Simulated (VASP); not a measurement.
OSZICAR of a single-point VASP run on graphene on a platinum slab:

OSZICAR:
```
       N       E                     dE             d eps       ncg     rms          rms(c)
DAV:   1    -0.142584690257E+03   -0.14258E+03   -0.14805E-02  1818   0.440E-01    0.693E-01
DAV:   2    -0.143899460781E+03   -0.13148E+01   -0.54744E+00  1904   0.790E+00    0.108E+01
DAV:   3    -0.142611915815E+03    0.12875E+01   -0.23680E+00  1931   0.622E+00    0.159E+00
DAV:   4    -0.142578628255E+03    0.33288E-01   -0.77170E-02  1481   0.106E+00    0.275E-01
DAV:   5    -0.142579403544E+03   -0.77529E-03   -0.11059E-02  1529   0.386E-01    0.247E-01
DAV:   6    -0.142578681796E+03    0.72175E-03   -0.33122E-03  1429   0.223E-01    0.627E-02
DAV:   7    -0.142578638153E+03    0.43643E-04   -0.18755E-04  1387   0.601E-02    0.355E-02
DAV:   8    -0.142578645496E+03   -0.73425E-05   -0.29632E-05  1454   0.225E-02    0.405E-02
DAV:   9    -0.142578634506E+03    0.10990E-04   -0.16811E-05  1334   0.184E-02    0.270E-02
DAV:  10    -0.142578631154E+03    0.33513E-05   -0.97570E-06  1217   0.144E-02    0.159E-02
DAV:  11    -0.142578629498E+03    0.16560E-05   -0.46961E-06   920   0.101E-02    0.660E-03
DAV:  12    -0.142578629540E+03   -0.41158E-07   -0.14010E-06   747   0.418E-03
   1 F= -.15095476E+03 E0= -.15094906E+03  d E =-.171003E-01
```

Problem. Which electronic solver shows in the log?

Solution. It is blocked Davidson (ALGO = Normal, or the opening steps of other solvers). The INCAR had ALGO = Normal.

Problem. Can the final energy be trusted as converged?

Solution. The run converged. It stopped with EDIFF = 1E-6, NELM = 100 (PBE GGA with D3 dispersion (Becke-Johnson damping), plane waves, VASP's PBE PAW potentials (set 64)). This holds for the electronic steps only: the atoms were held fixed, so the log doesn't show whether the structure is relaxed.

The cell is a stack of two materials on one in-plane lattice.
